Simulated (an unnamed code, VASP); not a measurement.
# Cross-check of TePtSe between VASP and the unnamed code

Aim: how closely do two programs agree when they are given the same cell, functional and k mesh? The cell is taken from a series of runs on this material, whose earlier steps may have relaxed, scaled, displaced or heated it; both programs get it as it stands.

Main program and level: unnamed code; plane waves, with VASP 6.6.1 beside it; PBEsol.

### Step 1. Starting point

The cell holds 3 atoms: 1 Pt, 1 Se and 1 Te. Its edges and angles: a = 3.841 Å, b = 3.841 Å, c = 30.000 Å, α = 90.0°, β = 90.0°, γ = 120.0°. Vacuum lies along c.

### Step 2. The unnamed code: zone-centre phonons, PBEsol

The unnamed code runs on its default PAW (the set named soft_2) files.

Second derivatives magnify differences that forces hide, and they need a tight electronic threshold.

input.yaml reads:

```yaml
crystal:
  lattice:
    - [3.8405922581, 0.0, 0.0]
    - [-1.9202961291, 3.3260504611, 0.0]
    - [0.0, 0.0, 30.0]
  atoms:
    - { symbol: Pt, position: [0.0, 0.0, 0.3336110262] }
    - { symbol: Se, position: [0.3333333333, 0.6666666667, 0.3760500327] }
    - { symbol: Te, position: [0.6666666667, 0.3333333333, 0.2870056078] }
  symmetry: { detect: false }
  periodic: [true, true, false]
kpoints:
  mp_grid: { grid: [9, 9, 1] }
hamiltonian:
  xc: pbesol
scf:
  occupations: { method: fixed }
output:
  eigenvalues: true
phonons:
  method: dfpt
```

Run with:

```sh
> dft run input.yaml --threads 8 --pin off --max-ram 14336MiB --backend cpu --events-out ev --progress --plain --runs-dir out
```

Numbers of over 12 decimals in the logs are rounded to 6 here.

Log:

```text
Engine: dft, aarch64-unknown-linux-gnu
Pseudopotentials: kind: paw
Pseudopotential: Pt, paw, valence charge 18, recommended cutoff 420 eV (normal), Pt.paw
Pseudopotential: Se, paw, valence charge 16, recommended cutoff 420 eV (normal), Se.paw
Pseudopotential: Te, paw, valence charge 16, recommended cutoff 420 eV (normal), Te.paw
Functional definition: PBEsol
  exchange = pbesol_x
  correlation = pbesol_c
Crystal: 3 atoms, lattice volume = 383.220 Å³
Basis set: ecut = 420 eV, 7493 PW (Γ), exchange–correlation on 54×54×432 points (8 copies of the dense FFT grid, shifted against one another)
Bands: 30, of which v1, the nominal top of the filled ones, is band 25 counted from 1 (24 counted from 0)
Symmetry: 1 space group operations
k-points: 41 of 81 (time reversal used)
Non-local potential: Pt, projectors of the file, l = 0: 3, l = 1: 2, l = 2: 2, l = 3: 1
Non-local potential: Se, projectors of the file, l = 0: 2, l = 1: 2, l = 2: 3, l = 3: 1
Non-local potential: Te, projectors of the file, l = 0: 2, l = 1: 2, l = 2: 2, l = 3: 2
PAW form: soft (Blöchl's): semilocal exchange-correlation on the pseudo side does not see the compensation charge
PAW frozen core: Pt, regenerated for the run's functional, and the local potential with it (the file was generated under x = pbe(κ = 0.804, μ = 0.219515), c = pbe(β = 0.066725))
PAW frozen core: Se, regenerated for the run's functional, and the local potential with it (the file was generated under x = pbe(κ = 0.804, μ = 0.219515), c = pbe(β = 0.066725))
PAW frozen core: Te, regenerated for the run's functional, and the local potential with it (the file was generated under x = pbe(κ = 0.804, μ = 0.219515), c = pbe(β = 0.066725))
PAW one-centre angular grid: Pt, 590 points (default); XC on 64 Gauss nodes
PAW one-centre angular grid: Se, 590 points (default); XC on 64 Gauss nodes
PAW one-centre angular grid: Te, 590 points (default); XC on 64 Gauss nodes
Initial density: superposition of atomic densities (neutral atoms: chi_scale 0, normalization atom), corrected by the library's trained network
Initial wavefunctions: pseudopotential atomic-orbital guess
Functional: x = pbesol(κ = 0.804, μ = 0.123457), c = pbesol(β = 0.046)
SCF iter   1: F=—  HF=-24710.488202 eV  |F-HF|=—  |Δ(HF+E_count)|=         —  Δρ=1.99e-3  dr2=2.51e-2  ethr=1.77e-3  ⟨swp⟩=7.6  Hψ=5978  notcnv=0  defer=122
preconditioner: auto → Resta (q_TF=auto, 1.943 Å⁻¹)  ε∞=2.0  [insulator: Δε(μ)=1.040 eV  Ē_g=8.951 eV  n_scr=48 (ndim 8)  ℏωp=8.9 eV  f_vac=0.783  ε∞_Penn≈2.0  vacuum switching on, ρ_ref=5.8e-3 e/Å³]
SCF iter   2: F=—  HF=-24710.486429 eV  |F-HF|=—  |Δ(HF+E_count)|=   1.77e-3  Δρ=1.40e-3  dr2=7.16e-2  ethr=5.01e-5  ⟨swp⟩=4.8  Hψ=3281  notcnv=0  defer=123
SCF iter   3: F=—  HF=-24710.481796 eV  |F-HF|=—  |Δ(HF+E_count)|=   4.63e-3  Δρ=7.53e-4  dr2=1.68e-2  ethr=5.01e-5  ⟨swp⟩=4.0  Hψ=1828  notcnv=0  defer=123
SCF iter   4: F=—  HF=-24710.480765 eV  |F-HF|=—  |Δ(HF+E_count)|=   1.03e-3  Δρ=4.01e-4  dr2=8.54e-4  ethr=3.37e-5  ⟨swp⟩=2.7  Hψ=1598  notcnv=0  defer=123
SCF iter   5: F=—  HF=-24710.480707 eV  |F-HF|=—  |Δ(HF+E_count)|=   5.84e-5  Δρ=1.44e-4  dr2=5.08e-5  ethr=1.71e-6  ⟨swp⟩=3.0  Hψ=1901  notcnv=0  defer=123
SCF iter   6: F=—  HF=-24710.480754 eV  |F-HF|=—  |Δ(HF+E_count)|=   4.74e-5  Δρ=2.99e-5  dr2=2.08e-6  ethr=1.02e-7  ⟨swp⟩=3.2  Hψ=2291  notcnv=0  defer=123
SCF iter   7: F=—  HF=-24710.480870 eV  |F-HF|=—  |Δ(HF+E_count)|=   1.15e-4  Δρ=8.47e-6  dr2=2.27e-7  ethr=4.15e-9  ⟨swp⟩=3.0  Hψ=2559  notcnv=0  defer=123
SCF iter   8: F=—  HF=-24710.480870 eV  |F-HF|=—  |Δ(HF+E_count)|=   6.25e-7  Δρ=1.74e-6  dr2=1.57e-8  ethr=4.53e-10  ⟨swp⟩=3.9  Hψ=2887  notcnv=0  defer=123
SCF iter   9: F=—  HF=-24710.480870 eV  |F-HF|=—  |Δ(HF+E_count)|=   3.92e-8  Δρ=6.32e-7  dr2=1.32e-9  ethr=3.14e-11  ⟨swp⟩=2.7  Hψ=2267  notcnv=0  defer=123
SCF iter  10: F=—  HF=-24710.480870 eV  |F-HF|=—  |Δ(HF+E_count)|=   9.81e-9  Δρ=1.79e-7  dr2=1.78e-10  ethr=2.64e-12  ⟨swp⟩=3.2  Hψ=2537  notcnv=0  defer=123
SCF iter  11: F=-24710.480870 eV  HF=-24710.480870 eV  |F-HF|=1.20e-10  |Δ(HF+E_count)|=   1.16e-9  Δρ=5.73e-8  dr2=3.57e-11  ethr=1.00e-12  ⟨swp⟩=30.1  Hψ=12267  notcnv=0
SCF 1 converged in 11 iterations: F = -24710.480870 eV  dr2 = 3.57e-11
  greatest PAW one-centre occupation: 1.000 electrons in one spin orbital (limit 2), on the Pt atom at site 0 (counted from 0), in its partial waves of l = 0
DFPT response loops at Γ: preconditioner auto → none (the input reference at scf.mixing.eps_inf says where Resta's filter doesn't serve); β = 0.50; Broyden in place of MSR1
SCF converged after 11 iterations
Free energy (F): -24710.480870 eV
Harris-Foulkes:  -24710.480870 eV  (|F-HF|=1.20e-10)
Internal energy: -24710.480870 eV  (E = F + TS)
E sigma→0 (E₀):  -24710.480870 eV
Fermi energy:    -5.243148 eV
--- Per-component energies (eV) ---
  E_band       = -1725.097533
  E_kinetic    = 937.868010
  E_local      = -114455.844886  (includes V_loc(G=0)·N_el)
  E_nonlocal   = -697.419102
  E_hartree    = 56725.332637
  E_xc         = -487.080049
  E_vxc        = -504.691448  (∫ρ·V_xc dr)
  E_paw        = -15769.993088  (= ΣΔE_a)
  E_vpaw       = -455.674808  (= ΣTr[D̂ρ^β])
  E_aug_tail   = -0.000606  (compensation charges beyond the density's cutoff)
  E_ewald      = 49034.985967
  E_core_change = 1.670247  (= ΣΔE_core)
  E_smearing   = -0.000000  (= −TS)
  E_closure    = 0.000000  (closes the sum)
  Σ components = -24710.480870   (vs F -24710.480870, Δ=0.00e0)
--- Band table (eV; the first three rows and the last of 41) ---
  k-point 0: bands = [... 21 lower, -6.9556, -5.8394, -5.2431, -5.2431, -2.4358, -2.4358, -1.3501 (-1.3503°), -0.3730, ... 1 higher]
  k-point 1: bands = [... 21 lower, -7.2187, -5.7507, -5.4359, -5.3097, -3.3214, -2.6473, -0.9471 (-0.9477°), -0.0472, ... 1 higher]
  k-point 2: bands = [... 21 lower, -7.7125, -6.0685, -5.6657, -5.4486, -4.2164, -2.8795, -0.3552 (-0.3555°), -0.2657, ... 1 higher]
  k-point 40: bands = [... 21 lower, -7.8848, -7.4403, -6.8642, -6.1020, -3.6740, -3.1709, -0.8483, 0.8733, ... 1 higher]
  ° read free of the cell's end (the report's vacuum.weakly_bound_levels)
--- Phonons (Γ-DFPT): 9 representative perturbations + reference, on 41 of 81 k-points (Σ response iterations 40) ---
  k mesh reduced under 1 symmetry operation, with k and −k counted as one. Each operation leaves every solved perturbation unchanged. A smaller set is not used because the run's symmetry group and k mesh have no further operation
  ASR residual: 6.670e-5 → 0.000e0 eV/Å²; symmetrization residual: 5.247e-5 eV/Å²
  ASR residual per site (eV/Å²): 5.71e-5 6.67e-5 5.84e-5
  Γ frequencies (cm⁻¹): 0.00 0.00 0.00 151.62 151.62 173.51 198.57 198.57 209.46
  non-analytic LO–TO correction: not included (Born effective charges unavailable; polar crystals: no LO–TO splitting at Γ)
```

Run time: 80 s. Hardware: 8 threads of Arm Neoverse V2, shared host; peak memory 2.1 GiB.

(Continued in part 2 of 2.)

[Lines on the potential files, build, host, timing and source positions are cut from VASP's logs without a mark.]

[Logs are printed without paths, hosts, clocks, repeated set-up lines and the standing remarks that a program may print on its own settings, such as how far it seeks lower states.]

[Hosts, paths, dates, database ids (printed as entryN), source tags and the programs' standing remarks are cut or masked in the printed files.]

[VASP runs that did not converge can be left out without a line of their own.]
